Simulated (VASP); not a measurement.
```yaml
crystal:
  lattice:
    - [-2.65600, 2.65600, 2.65600]
    - [2.65600, -2.65600, 2.65600]
    - [2.65600, 2.65600, -2.65600]
  atoms:
    - { symbol: Ge, position: [0.00000, 0.00000, 0.00000] }
    - { symbol: F, position: [0.00000, 0.63058, 0.00000] }
    - { symbol: F, position: [0.36942, 0.36942, 0.36942] }
    - { symbol: F, position: [0.63058, 0.00000, 0.00000] }
    - { symbol: F, position: [0.00000, 0.00000, 0.63058] }
```

The base run (VASP): PBE GGA, plane waves, VASP's PBE PAW potentials (set 64). Settings: 520 eV cut-off, 5×5×5 Γ-centred mesh, Gaussian smearing of 0.050 eV, potentials Ge_d F.

One setting is varied; ΔE counts from the most expensive setting. The base run took about 40 core-seconds. The timings are rough (shared machines, no repeats); factors under 2 mean little.

Pressures at a finite cut-off, here 520 eV, hold a Pulay part, which this task's highest cut-off puts under 0.2 GPa.

| setting | cost over the base run | electronic steps | ΔE (meV/atom) | pressure (GPa) |
|---|---|---|---|---|
| KPOINTS 2×2×2 Γ-centred mesh | within a factor of 2 | 14 | 1.4 | 4.31 |
| KPOINTS 3×3×3 Γ-centred mesh | within a factor of 2 | 14 | 0.1 | 4.29 |
| base run | reference | 14 | 0.0 | 4.29 |
| KPOINTS 7×7×7 Γ-centred mesh | within a factor of 2 | 14 | 0.0 | 4.29 |
| KPOINTS 8×8×8 Γ-centred mesh | about 2 times | 14 | 0.0 | 4.29 |
| KPOINTS 9×9×9 Γ-centred mesh | about 2 times | 14 | 0.0 | 4.29 |
| KPOINTS 10×10×10 Γ-centred mesh | ? | 14 | 0.0 | 4.29 |
| KPOINTS 11×11×11 Γ-centred mesh | about 4 times | 14 | 0.0 | 4.29 |

Question: Some entries are withheld; supply them.

Answer: 
- KPOINTS 10×10×10 Γ-centred mesh, cost over the base run: about 3 times

Left out are runs that failed, have no time on record or changed the cell.

The structure comes from a computed database's GeF4 entry (I-43m); how it stands against other phases isn't given here. The cell was not relaxed at this level.
